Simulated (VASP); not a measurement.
All values below come from PBE GGA, VASP's PBE PAW potentials (set 64) (plane waves; VASP 6.6.1).

A VASP calculation is set up with these files.

**KPOINTS**
```
Automatic
0
Gamma
10 10 10
```

### INCAR
```
ALGO  =  Normal
GGA  =  PE   ! PBE
SIGMA  =  0.3   ! width (eV)
ENCUT  =  400   ! plane-wave cut-off (eV)
SYSTEM  =  As
NELM  =  100   ! most electronic steps
ISIF  =  2   ! forces and stress, cell fixed
PREC  =  Accurate
ISMEAR  =  -1
LREAL  =  F   ! projection in real space or not
LASPH  =  T
LWAVE  =  F
LCHARG  =  F
EDIFF  =  1E-6
LMAXMIX  =  4
```

### POSCAR
```
As
7.1774060
  0.5000000000  -0.2671126588   0.0000000000
  0.5000000000   0.2671126588   0.0000000000
  0.3695319730   0.0000000000   0.4428627836
As
2
Cartesian
  0.3108837579  -0.0000000000   0.1005298519
  1.0633172151  -0.0000000000   0.3423329317
```

POTCAR, in this order: As (PBE.64 set). Program: vasp_std.

### Question
What does the run give for the energy per atom (σ→0), pressure, largest force, band gap (on the k-mesh)?

### Answer

The energy per atom (σ→0) comes out as -4.645 eV/atom. The band gap (on the k-mesh) is none (metal, semimetal or under 0.01 eV). The pressure is 2.55 GPa. The largest force comes out as 0.608 eV/Å.

### OSZICAR
```
...
DAV:   4    -0.937784158837E+01   -0.50780E-02   -0.50744E-02  6401   0.173E+00
DAV:   5    -0.937785481545E+01   -0.13227E-04   -0.13227E-04  5816   0.759E-02    0.329E+00
DAV:   6    -0.936731653825E+01    0.10538E-01   -0.64757E-03  5696   0.614E-01    0.198E+00
DAV:   7    -0.936247554706E+01    0.48410E-02   -0.13461E-02  5575   0.918E-01    0.831E-02
DAV:   8    -0.936256981946E+01   -0.94272E-04   -0.67316E-04  5244   0.195E-01    0.354E-02
DAV:   9    -0.936261397690E+01   -0.44157E-04   -0.72668E-05  5950   0.666E-02    0.134E-02
DAV:  10    -0.936261491313E+01   -0.93623E-06   -0.61944E-06  5668   0.172E-02
   1 F= -.93626149E+01 E0= -.92909888E+01  d E =-.143252E+00
```

The crystal is As in a distorted a7 structure: the cell and atomic positions are slightly off the ideal rhombohedral ones, which lowers the symmetry to C2/m, so the forces and pressure aren't those of the ideal crystal. The cell was not relaxed at this level. The run is one of a series of settings (ISMEAR = -1, SIGMA = 0.3 against the base run), some of them coarse on purpose.
